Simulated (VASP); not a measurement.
# Settings for GeSe: self-consistent run

GeSe, molecule in box, 2 atoms in the cell. RevPBE; PAW potentials Ge_d, Se (PBE set). VASP 6.6.1. The cell is changed on purpose: last atom moved by 0.05 Å along z.

Wanted: energy within 0.5 meV/atom; forces within 0.003 eV/Å.

What the run is for: forces; Accuracy asked: tight.

POSCAR:
```
GeSe
1.0
    9.0000000000      0.0000000000      0.0000000000
    0.0000000000      9.0000000000      0.0000000000
    0.0000000000      0.0000000000     12.0000000000
Ge Se
1 1
Direct
    0.5014444400      0.5023333300      0.4138904600
    0.5014444400      0.5023333300      0.5959428800
```

The series start from Plane-wave cutoff (eV): 400; Precision mode (PREC): Accurate; Electronic threshold (eV): 1e-6; Bands in all (NBANDS): 20; Aspherical gradient terms in the spheres (LASPH): yes; Projection operators (LREAL): Auto, ROPT -0.00025; Electronic algorithm: ALGO=Normal; Support grid and gradient cutoff: ADDGRID=False GGA_COMPAT=False; Density mixing: defaults. Each series keeps the choices made before it, and each single choice may use up half of a tolerance.

## Plane-wave cutoff (eV)

| Plane-wave cutoff (eV) | Energy less reference (meV/atom) | Forces, largest deviation (eV/Å) | SCF iterations | Time (s) |
|---|---|---|---|---|
| 310 | 1.55 | 0.0023 | 25 | 41 |
| 360 | 0.64 | 0.0015 | 25 | 50 |
| 400 | 0.85 | 0.0014 | 25 | 63 |
| 460 | 0.71 | 0.0013 | 25 | 65 |
| 560 (reference) | 0.00 | 0.0000 | 25 | 88 |

Chosen: 560; the next looser run already misses, so convergence isn't shown beyond this value.

## Precision mode (PREC)

| Precision mode (PREC) | Energy less reference (meV/atom) | Forces, largest deviation (eV/Å) | SCF iterations | Time (s) |
|---|---|---|---|---|
| Low | 2.94 | 0.0107 | 25 | 22 |
| SingleN | 2.94 | 0.0107 | 25 | 21 |
| Normal | 0.27 | 0.0035 | 25 | 39 |
| Accurate (reference) | 0.00 | 0.0000 | 25 | 88 |

Chosen: Accurate; the one before it in the list already misses.

## Electronic threshold (eV)

| Electronic threshold (eV) | Energy less reference (meV/atom) | Forces, largest deviation (eV/Å) | SCF iterations | Time (s) |
|---|---|---|---|---|
| 0.001 | 2.20 | 0.0234 | 13 | 40 |
| 0.0001 | 0.01 | 0.0000 | 21 | 69 |
| 1e-5 | 0.00 | 0.0000 | 23 | 76 |
| 1e-6 | 0.00 | 0.0000 | 25 | 88 |
| 1e-7 | 0.00 | 0.0000 | 27 | 87 |
| 1e-8 (reference) | 0.00 | 0.0000 | 28 | 87 |

Chosen: 0.0001, the loosest value from which every tighter one stays within half of the tolerance.

## Bands in all (NBANDS)

| Bands in all (NBANDS) | Energy less reference (meV/atom) | Forces, largest deviation (eV/Å) | SCF iterations | Time (s) |
|---|---|---|---|---|
| 11 | 0.03 | 0.0007 | 20 | 52 |
| 12 | 0.00 | 0.0002 | 21 | 53 |
| 14 | 0.00 | 0.0000 | 21 | 64 |
| 16 | 0.00 | 0.0002 | 21 | 67 |
| 20 | 0.00 | 0.0001 | 21 | 69 |
| 30 (reference) | 0.00 | 0.0000 | 21 | 81 |

Chosen: 11.

## Aspherical gradient terms in the spheres (LASPH)

| Aspherical gradient terms in the spheres (LASPH) | Energy less reference (meV/atom) | Forces, largest deviation (eV/Å) | SCF iterations | Time (s) |
|---|---|---|---|---|
| yes | 0.00 | 0.0000 | 20 | 52 |
| no | 1.13 | 0.0038 | 20 | 52 |

Chosen: yes; no other choice that stays within half of the tolerance saves 30 % of the time.

## Projection operators (LREAL)

| Projection operators (LREAL) | Energy less reference (meV/atom) | Forces, largest deviation (eV/Å) | SCF iterations | Time (s) |
|---|---|---|---|---|
| Auto, ROPT -0.005 | 0.54 | 0.0377 | 20 | 46 |
| Auto, ROPT -0.002 | -0.25 | 0.0047 | 20 | 45 |
| Auto, ROPT -0.001 | -0.43 | 0.0008 | 20 | 44 |
| Auto, ROPT -0.0005 | -0.52 | 0.0001 | 20 | 46 |
| Auto, ROPT -0.00025 | -0.49 | 0.0004 | 20 | 52 |
| Auto, ROPT -0.0001 | -0.36 | 0.0001 | 20 | 50 |
| False (reference) | 0.00 | 0.0000 | 20 | 45 |

Chosen: False; the one before it in the list already misses.

## Electronic algorithm

| Electronic algorithm | Energy less reference (meV/atom) | Forces, largest deviation (eV/Å) | SCF iterations | Time (s) |
|---|---|---|---|---|
| ALGO=Normal | 0.00 | 0.0000 | 20 | 45 |
| ALGO=Fast | 0.04 | 0.0035 | 20 | 46 |
| ALGO=VeryFast | no result | no result | 120 | 397 |
| ALGO=All ISEARCH=1 | -0.03 | 0.0017 | 18 | 66 |
| ALGO=All ISEARCH=0 | -0.03 | 0.0017 | 18 | 65 |
| ALGO=Damped TIME=0.4 | -0.02 | 0.0029 | 26 | 60 |
| ALGO=Damped TIME=0.1 | 0.01 | 0.0026 | 45 | 106 |

Chosen: ALGO=Normal.

## All choices together

| Input | Energy less reference (meV/atom) | Forces, largest deviation (eV/Å) | Time (s) |
|---|---|---|---|
| the program's defaults (naive) | 9.05 | 0.1157 | 13 |
| chosen settings | 0.04 | 0.0010 | 45 |
| reference settings throughout | 0.00 | 0.0000 | 104 |

The chosen settings stay within the tolerance of the reference run, but the reference itself isn't shown to be converged in: Plane-wave cutoff (eV).

Values of the reference run: Forces: 0.000, 0.000, 0.379, 0.000, 0.000, -0.379 eV/Å.

## The input

INCAR:
```
GGA = RE
ISMEAR = 0
SIGMA = 0.03
LWAVE = F
LCHARG = F
ISIF = 0
PREC = Accurate
LASPH = T
LREAL = F
ALGO = Normal
EDIFF = 1E-4
NELM = 120
GGA_COMPAT = F
ENCUT = 560
EFERMI = MIDGAP
NELMDL = -8
NBANDS = 11
ADDGRID = F
```

KPOINTS:
```
k-points
0
Gamma
  1 1 1
```

Commands:
```
cat potpaw_PBE.64/Ge_d/POTCAR potpaw_PBE.64/Se/POTCAR > POTCAR
mpirun -np 1 vasp_gam > vasp.out
```

The chosen input took VASP 6.6.1 45 s on 1 core (Intel Xeon Platinum 8488C (Sapphire Rapids)), a shared host.

## An input that fails: too few electronic steps

The electronic loop stops at its limit of 6 steps.

Changed tags against the starting input:
```
- NELM = 120
+ NELM = 6
```
